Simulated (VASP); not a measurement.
A convergence study with VASP on KNbO₃ (space group P4mm): a few settings are varied, all else stays as given below, so the limit is that of these other settings.

```xyz
5
Lattice="4.0330 0.0000 0.0000 0.0000 4.0330 0.0000 0.0000 0.0000 4.1308" Properties=species:S:1:pos:R:3 pbc="T T T"
K      2.0165     2.0165     2.1152
Nb     0.0000     0.0000     0.0616
O      2.0165     0.0000     4.0240
O      0.0000     2.0165     4.0240
O      0.0000     0.0000     1.9483
```

The numbers are results of PBE GGA, VASP's PBE PAW potentials (set 64) (plane waves; VASP), not measurements. The last row used: 400 eV cut-off, 6×6×6 Γ-centred mesh, Fermi-Dirac smearing of 0.010 eV, potentials K_sv Nb_sv O.

Gaps are read on the run's mesh, which can miss a band edge.

```tsv
setting	E (eV/atom)	pressure (GPa)	largest force (eV/Å)	gap on the mesh (eV)	irreducible k-points
EDIFF = 1E-01	-7.7865	-7.77	0.845	1.308	40
EDIFF = 1E-02	-7.7833	-7.82	0.569	1.545	40
EDIFF = 1E-03	-7.7834	-7.51	0.561	1.522	40
EDIFF = 1E-04	-7.7834	-7.30	0.551	1.529	40
EDIFF = 1E-05	-7.7834	-7.35	0.556	1.528	40
EDIFF = 1E-06	-7.7834	-7.39	0.554	1.528	40
EDIFF = 1E-07	-7.7834	-7.39	0.554	1.527	40
EDIFF = 1E-08	-7.7834	-7.39	0.554	1.527	40
EDIFF = 1E-10	-7.7834	-7.39	0.554	1.527	40
EDIFF = 1E-12	-7.7834	-7.39	0.554	1.527	40
```

Left out are rungs that failed or repeat a setting and relaxations that didn't move; long series are thinned to 24 rows.

The structure comes from a computed database's KNbO3 entry (space group no. 99); how it stands against other phases isn't given here. The cell was not relaxed at this level, forces remain on its atoms.
